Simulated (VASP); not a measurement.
# TiSb (F-43m) in VASP: a series of runs

The runs below take TiSb through single point, with PBE.

Everything below comes from runs of VASP 6.6.1. Logs are shortened: lines on timing, memory, paths and dates and some standing lists are left out, and cuts for length are marked.

## (1) The cell of the first run

It takes space group F-43m (No. 216, cubic). Conventional cell: a = 5.524 Å, b = 5.524 Å, c = 5.524 Å, α = 90.00°, β = 90.00°, γ = 90.00°. Within 3.2 Å of Ti (site symmetry -43m) lie 4 Sb at 2.39 Å. Sb (site symmetry -43m) has 4 Ti at 2.39 Å within 3.2 Å.

## (2) Single point, PBE

Contents of INCAR:

```
SYSTEM = TiSb
PREC = Accurate
ENCUT = 500
EDIFF = 1E-6
ISMEAR = 0
SIGMA = 0.05
LREAL = .False.
LASPH = .True.
NELM = 120
ALGO = Normal
ISIF = 2
LWAVE = .False.
LCHARG = .True.
GGA = PE
LELF = .True.
LVHAR = .True.
NBANDS = 16
GGA_COMPAT = .False.
```

Contents of KPOINTS:

```
regular mesh
0
Gamma
  10 10 10
  0 0 0
```

Contents of POSCAR:

```
TiSb
1.0
    0.0000000000      2.7619862479      2.7619862479
    2.7619862479      0.0000000000      2.7619862479
    2.7619862479      2.7619862479      0.0000000000
Ti Sb
1 1
Direct
    0.0000000000      0.0000000000      0.0000000000
    0.2500000000      0.2500000000      0.2500000000
```

Potentials or basis: VASP PAW PBE potentials, release 64 (Ti_sv, Sb).

Command:

```sh
$ cat potpaw_PBE.64/Ti_sv/POTCAR potpaw_PBE.64/Sb/POTCAR > POTCAR
$ mpirun -np 1 vasp_std > vasp.out
```

OUTCAR:

```text
SYSTEM = TiSb
   PREC = Accurate
   ENCUT = 500
   EDIFF = 1E-6
   ISMEAR = 0
   LREAL = .False.
   LASPH = .True.
   NELM = 120
   ISIF = 2
   GGA = PE

 ion  position               nearest neighbor table
   1  0.000  0.000  0.000-   2 2.39   2 2.39   2 2.39   2 2.39
   2  0.250  0.250  0.250-   1 2.39   1 2.39   1 2.39   1 2.39

  LATTYP: Found a face centered cubic cell.
 ALAT       =     5.5239724958

  Lattice vectors:

 A1 = (   0.0000000000,   2.7619862479,   2.7619862479)
 A2 = (   2.7619862479,   0.0000000000,   2.7619862479)
 A3 = (   2.7619862479,   2.7619862479,   0.0000000000)

Analysis of symmetry for initial positions (statically):
=====================================================================
 Subroutine PRICEL returns:
 Original cell was already a primitive cell.

 Routine SETGRP: Setting up the symmetry group for a
 face centered cubic supercell.

 Subroutine GETGRP returns: Found 24 space group operations
 (whereof 24 operations were pure point group operations)
 out of a pool of 48 trial point group operations.

The static configuration has the point symmetry T_d .

Analysis of symmetry for dynamics (positions and initial velocities):
=====================================================================
 Subroutine PRICEL returns:
 Original cell was already a primitive cell.

 Routine SETGRP: Setting up the symmetry group for a
 face centered cubic supercell.

 Subroutine GETGRP returns: Found 24 space group operations
 (whereof 24 operations were pure point group operations)
 out of a pool of 48 trial point group operations.

The dynamic configuration has the point symmetry T_d .

 Subroutine INISYM returns: Found 24 space group operations
 (whereof 24 operations are pure point group operations),
 and found     1 'primitive' translations

----------------------------------------------------------------------------------------

                                     Primitive cell

  volume of cell :      42.1400

  direct lattice vectors                    reciprocal lattice vectors
     0.000000000  2.761986248  2.761986248    -0.181029142  0.181029142  0.181029142
     2.761986248  0.000000000  2.761986248     0.181029142 -0.181029142  0.181029142
     2.761986248  2.761986248  0.000000000     0.181029142  0.181029142 -0.181029142

  length of vectors
     3.906038411  3.906038411  3.906038411     0.313551671  0.313551671  0.313551671

  position of ions in fractional coordinates (direct lattice)
     0.000000000  0.000000000  0.000000000
     0.250000000  0.250000000  0.250000000

  ion indices of the primitive-cell ions
   primitive index   ion index
                 1           1
                 2           2

----------------------------------------------------------------------------------------

 KPOINTS: regular mesh

Automatic generation of k-mesh.
 Grid dimensions read from file:
 generate k-points for:   10   10   10

 Generating k-lattice:

  Cartesian coordinates                     Fractional coordinates (reciprocal lattice)
    -0.018102914  0.018102914  0.018102914     0.100000000  0.000000000  0.000000000
     0.018102914 -0.018102914  0.018102914     0.000000000  0.100000000  0.000000000
     0.018102914  0.018102914 -0.018102914     0.000000000  0.000000000  0.100000000

  Length of vectors
     0.031355167  0.031355167  0.031355167

  Shift w.r.t. Gamma in fractional coordinates (k-lattice)
     0.000000000  0.000000000  0.000000000

 Subroutine IBZKPT returns following result:
 ===========================================

 Found     47 irreducible k-points:

 Following reciprocal coordinates:
            Coordinates               Weight
  0.000000  0.000000  0.000000      1.000000
  0.100000  0.000000  0.000000      8.000000
  0.200000  0.000000  0.000000      8.000000
  0.300000  0.000000  0.000000      8.000000
  0.400000  0.000000  0.000000      8.000000
  0.500000  0.000000  0.000000      4.000000
[... 16 lines left out ...]
  0.300000  0.300000  0.000000      6.000000
  0.400000  0.300000  0.000000     24.000000
 [... further k-points ...]
   k-points           NKPTS =     47   k-points in BZ     NKDIM =     47   number of bands    NBANDS=     16
   number of dos      NEDOS =    301   number of ions     NIONS =      2
   total plane-waves  NPLWV =  21952
   dimension x,y,z NGX =    28 NGY =   28 NGZ =   28
   dimension x,y,z NGXF=    56 NGYF=   56 NGZF=   56
   ions per type =               1   1
   NGX,Y,Z   is equivalent  to a cutoff of  11.92, 11.92, 11.92 a.u.
   NGXF,Y,Z  is equivalent  to a cutoff of  23.83, 23.83, 23.83 a.u.
 SYSTEM =  TiSb
   PREC   = accura    normal or accurate (medium, high low for compatibility)
   ISTART =      0    job   : 0-new  1-cont  2-samecut
   ICHARG =      2    charge: 1-file 2-atom 10-const
   ISPIN  =      1    spin polarized calculation?
   LNONCOLLINEAR =      F non collinear calculations
   LSORBIT =      F    spin-orbit coupling
   LASPH  =      T    aspherical Exc in radial PAW
   ENCUT  =  500.0 eV  36.75 Ry    6.06 a.u.   7.12  7.12  7.12*2*pi/ulx,y,z
   NELM   =    120;   NELMIN=  2; NELMDL= -5     # of ELM steps
   EDIFF  = 0.1E-05   stopping-criterion for ELM
   LREAL  =      F    real-space projection
   EDIFFG = 0.1E-04   stopping-criterion for IOM
   NSW    =      0    number of steps for IOM
   IBRION =     -1    ionic relax: 0-MD 1-quasi-New 2-CG
   NFREE  =      0    steps in history (QN), initial steepest desc. (CG)
   ISIF   =      2    stress and relaxation
   ISYM   =      2    0-nonsym 1-usesym 2-fastsym
   POTIM  = 0.5000    time-step for ionic-motion
   TEBEG  =    0.0;   TEEND  =   0.0 temperature during run
   PSTRESS=    0.0 pullay stress
   NELECT =      17.0000    total number of electrons
   NUPDOWN=      -1.0000    fix difference up-down
   EMIN   =  10.00;   EMAX   =-10.00  energy-range for DOS
   EFERMI =   0.00;   METHOD = LEGACY
   ISMEAR =     0;   SIGMA  =   0.05  broadening in eV -4-tet -1-fermi 0-gaus
   EFERMI_NEDOS =   21; number of points for ismear=-14 and -15
   IALGO  =     38    algorithm
   IMIX   =      4    mixing-type and parameters
     AMIX     =   0.40;   BMIX     =  1.00
     AMIX_MAG =   1.60;   BMIX_MAG =  1.00
  volume/ion in A,a.u.               =      21.07       142.19
  Fermi-wavevector in a.u.,A,eV,Ry     =   1.209650  2.285907 19.908758  1.463252
  Thomas-Fermi vector in A             =   2.345221
   LORBIT       =      0    0 simple, 1 ext, 2 COOP (PROOUT), +10 PAW based schemes
   GGA     = PE    functional components
   LHFCALC =     F    Hartree Fock is set to
   AEXX    =    0.0000 exact exchange contribution
   IVDW    =     0    specifies the selected vdW correction
   LEPSILON=     F    determine dielectric tensor
   LRPA    =     F    only Hartree local field effects (RPA)
 non-spin polarized calculation
 Gauss-broadening in eV      SIGMA  =   0.05
  energy-cutoff  :      500.00
  volume of cell :       42.14
 maximum number of plane-waves:      1090
   NGX = 15   NGY = 15   NGZ = 15

 number of electron      17.0000007 magnetization

 Free energy of the ion-electron system (eV)
  ---------------------------------------------------
  ext. energy  EPLUGINS =         0.00000000
  ---------------------------------------------------
  free energy    TOTEN  =        -9.59987863 eV

  energy without entropy =       -9.59774878  energy(sigma->0) =       -9.59881370

 E-fermi :   8.6613     XC(G=0): -10.6272

 val. band max:        8.6472314935   @ k =  -0.3000   0.3000   0.1000
 cond. band min:       8.7008150892   @ k =   0.3000   0.2000   0.1000
 fundamental gap:      0.0535835957
 Fermi energy:         8.6612914097

 k-point     1 :       0.0000    0.0000    0.0000
  band No.  band energies     occupation
      1     -48.3012      2.00000
      2     -24.6480      2.00000
      3     -24.6480      2.00000
      4     -24.6480      2.00000
      5      -2.6978      2.00000
      6       6.2277      2.00000
[... 8 lines left out ...]
     15      16.6084      0.00000
     16      16.6084      0.00000

 k-point     2 :       0.1000    0.0000    0.0000
  band No.  band energies     occupation
      1     -48.3004      2.00000
      2     -24.6558      2.00000
      3     -24.6493      2.00000
      4     -24.6493      2.00000
      5      -2.5698      2.00000
      6       6.0024      2.00000
[... 8 lines left out ...]
     15      16.8311      0.00000
     16      16.8873      0.00000

 k-point     3 :       0.2000    0.0000    0.0000
  band No.  band energies     occupation
      1     -48.2984      2.00000
      2     -24.6763      2.00000
      3     -24.6525      2.00000
      4     -24.6525      2.00000
      5      -2.2081      2.00000
      6       5.4420      2.00000
[... 8 lines left out ...]
     15      16.9710      0.00000
     16      17.3324      0.00000

 k-point     4 :       0.3000    0.0000    0.0000
  band No.  band energies     occupation
      1     -48.2959      2.00000
      2     -24.7015      2.00000
      3     -24.6565      2.00000
      4     -24.6565      2.00000
      5      -1.6895      2.00000
      6       4.7580      2.00000
[... 8 lines left out ...]
     15      17.5249      0.00000
     16      17.5249      0.00000
[... 324 lines left out ...]
 k-point    22 :      -0.2000    0.2000    0.0000
  band No.  band energies     occupation
      1     -48.2950      2.00000
      2     -24.7005      2.00000
      3     -24.6690      2.00000
      4     -24.6565      2.00000
      5      -1.5127      2.00000
      6       4.9120      2.00000
[... 8 lines left out ...]
     15      16.8740      0.00000
     16      17.9194      0.00000

 k-point    23 :       0.3000    0.3000    0.0000
  band No.  band energies     occupation
      1     -48.2941      2.00000
      2     -24.7018      2.00000
      3     -24.6679      2.00000
      4     -24.6679      2.00000
      5      -1.3397      2.00000
      6       4.6357      2.00000
[... 8 lines left out ...]
     15      15.7633      0.00000
     16      20.1736      0.00000

 k-point    24 :       0.4000    0.3000    0.0000
  band No.  band energies     occupation
      1     -48.2925      2.00000
      2     -24.7141      2.00000
      3     -24.6732      2.00000
      4     -24.6715      2.00000
      5      -0.9320      2.00000
      6       4.3486      2.00000
[... 8 lines left out ...]
     15      15.9086      0.00000
     16      20.3590      0.00000

 [... further k-points ...]
[... 5 lines left out ...]
  --------------------------------------------------------------------------------------
  -------------------------------------------------------------------------------------
  Total       11.0989296     11.0989296     11.0989296      0.0000000      0.0000000      0.0000000
  in kB      421.9851299    421.9851299    421.9851299      0.0000000      0.0000000      0.0000000
  external PRESSURE =     421.9851299 kB  Pullay stress =       0.0000000 kB

 VOLUME and BASIS-vectors are now :
 -----------------------------------------------------------------------------
  energy-cutoff  :      500.00
  volume of cell :       42.14
      direct lattice vectors                 reciprocal lattice vectors
     0.000000000  2.761986248  2.761986248    -0.181029142  0.181029142  0.181029142
     2.761986248  0.000000000  2.761986248     0.181029142 -0.181029142  0.181029142
     2.761986248  2.761986248  0.000000000     0.181029142  0.181029142 -0.181029142

 POSITION                                       TOTAL-FORCE (eV/Angst)
 -----------------------------------------------------------------------------------
      0.00000      0.00000      0.00000        -0.000000      0.000000      0.000000
      1.38099      1.38099      1.38099         0.000000     -0.000000     -0.000000
 -----------------------------------------------------------------------------------
    total drift:                                0.000001      0.000001      0.000001

  FREE ENERGIE OF THE ION-ELECTRON SYSTEM (eV)
  ---------------------------------------------------
  free  energy   TOTEN  =        -9.5998786257 eV

  energy  without entropy=       -9.5977487800  energy(sigma->0) =       -9.59881370
```

It took 53 s on 1 thread of AMD EPYC 7R13, shared host; peak memory 0.15 GiB.

What came out:

```
Free energy : -9.5999 eV
Pressure    : 42.2 GPa
```

Levels at points of the mesh, in eV from the Fermi level:
```
           k point  band 6  band 7  band 8  band 9  band 10  band 11
(0.00, 0.00, 0.00)   -2.43   -2.43   -2.43    0.52     0.52     5.35
(0.50, 0.00, 0.00)   -4.76   -2.13   -2.13    0.74     0.74     0.96
(0.50, 0.50, 0.00)   -4.86   -1.37   -1.37   -1.00     0.87     1.31
```

Caveat: spin-orbit coupling is left out, which moves the levels of the heavy elements.

[end of part 1 of 3]
